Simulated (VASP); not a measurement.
# ZnP: band structure with r2SCAN

ZnP:

```
CELL_PARAMETERS angstrom
3.41939 0.00000 0.00000
0.00000 3.41939 0.00000
0.00000 0.00000 3.41939
ATOMIC_POSITIONS crystal
Zn 0.00000 0.00000 0.00000
P 0.50000 0.50000 0.50000
```

The cell was built by a generator and needn't be a form met in nature.

- Program: VASP 6.6.1
- Task: band structure
- Functional: r2SCAN
- Potentials or basis: VASP PAW PBE potentials, release 64 (Zn, P)
- Cutoff: 520 eV
- k mesh: 8 × 8 × 8
- Occupations: fermi-dirac, width 0.05 eV
- Spin: no spin polarisation
- Further INCAR settings: ALGO = Normal; EDIFF = 1e-06; NBANDS = 16

| Item | Value |
| --- | --- |
| Pressure | -13.4 GPa |
| Band gap along the path | none (metal or under the smearing width) |

Levels at the corners of the path, in eV from the Fermi level:
| point | band 7 | band 8 | band 9 | band 10 | band 11 | band 12 |
| --- | --- | --- | --- | --- | --- | --- |
| Γ | -0.23 | -0.23 | -0.23 | 0.07 | 5.88 | 5.88 |
| X | -6.04 | 1.18 | 1.18 | 4.37 | 4.74 | 6.59 |
| X | -6.04 | 1.18 | 1.18 | 4.37 | 4.74 | 6.59 |
| M | -4.16 | -4.16 | -1.87 | 1.67 | 8.44 | 8.44 |
| M | -4.16 | -4.16 | -1.87 | 1.67 | 8.44 | 8.44 |
| Γ | -0.23 | -0.23 | -0.23 | 0.07 | 5.88 | 5.88 |
| Γ | -0.23 | -0.23 | -0.23 | 0.07 | 5.88 | 5.88 |
| R | -1.88 | -1.88 | -1.88 | 1.30 | 1.42 | 1.42 |
| R | -1.88 | -1.88 | -1.88 | 1.30 | 1.42 | 1.42 |
| X | -6.04 | 1.18 | 1.18 | 4.37 | 4.74 | 6.59 |
| M | -4.16 | -4.16 | -1.87 | 1.67 | 8.44 | 8.44 |
| R | -1.88 | -1.88 | -1.88 | 1.30 | 1.42 | 1.42 |

It took 100 s on 1 thread of Intel(R) Xeon(R) Platinum 8488C (Sapphire Rapids), with other jobs on the host, peak memory 0.18 GiB.

Caveat: the PAW data sets were made with another functional, which shifts forces and pressure a little.
